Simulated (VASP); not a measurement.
VASP runs on Cl (space group Cmce) share one base input (PBE GGA, plane waves, VASP's PBE PAW potentials (set 64)) and change the settings named in each case.

File KPOINTS:
```
Regular mesh
0
G
 7 7 4
0 0 0
```

### POSCAR
```
Cl
1
    2.2400000000    -3.1200000000     0.0000000000
    2.2400000000     3.1200000000     0.0000000000
    0.0000000000     0.0000000000     8.2600000000
Cl
4
Direct
  0.8770000000   0.8770000000   0.8970000000
  0.6230000000   0.6230000000   0.3970000000
  0.3770000000   0.3770000000   0.6030000000
  0.1230000000   0.1230000000   0.1030000000
```

INCAR:
```
ALGO=Normal
EDIFF=1E-6
ENCUT=300
GGA=PE
ISIF=2
ISMEAR=0
LASPH=T
LCHARG=F
LREAL=F
LWAVE=F
NELM=100
PREC=Accurate
SIGMA=0.02
SYSTEM=Cl
```

POTCAR, in this order: Cl (PBE.64 set). Program: vasp_std.

```json
[
 {"change": "base run", "E(σ→0) (eV/atom)": "-1.8244", "pressure (GPa)": "-0.41", "largest force (eV/Å)": "0.296", "−TS (eV)": "0.0000"},
 {"change": "IVDW = 12", "E(σ→0) (eV/atom)": "-1.9766", "pressure (GPa)": "-1.45", "largest force (eV/Å)": "0.281", "−TS (eV)": "0.0000"},
 {"change": "ENCUT = 180", "E(σ→0) (eV/atom)": "-1.8400", "pressure (GPa)": "-18.65", "largest force (eV/Å)": "0.100", "−TS (eV)": "0.0000"},
 {"change": "SIGMA = 0.8", "E(σ→0) (eV/atom)": "-1.8166", "pressure (GPa)": "-0.27", "largest force (eV/Å)": "0.228", "−TS (eV)": "-0.0813"},
 {"change": "KPOINTS 4×4×2 Γ-centred mesh", "E(σ→0) (eV/atom)": "-1.8246", "pressure (GPa)": "-0.41", "largest force (eV/Å)": "0.298", "−TS (eV)": "0.0000"},
 {"change": "KPOINTS 7×7×4 Γ-centred mesh shifted by (0.5, 0.5, 0.5)", "E(σ→0) (eV/atom)": "-1.8245", "pressure (GPa)": "-0.41", "largest force (eV/Å)": "0.296", "−TS (eV)": "0.0000"},
 {"change": "EDIFF = 1E-06", "E(σ→0) (eV/atom)": "-1.8244", "pressure (GPa)": "-0.41", "largest force (eV/Å)": "0.296", "−TS (eV)": "0.0000"}
]
```
 Energies of different potentials or functionals have different zeros.

Left out are runs that ran out of time, are held back, or changed the cell or the kind of run, fixed moments of cells without a moment, rows past the twelfth, gaps on odd meshes, pressures of charged cells and columns that move by less than the noise.

The structure is a typed Cl crystal. The cell was not relaxed at this level, forces remain on its atoms.
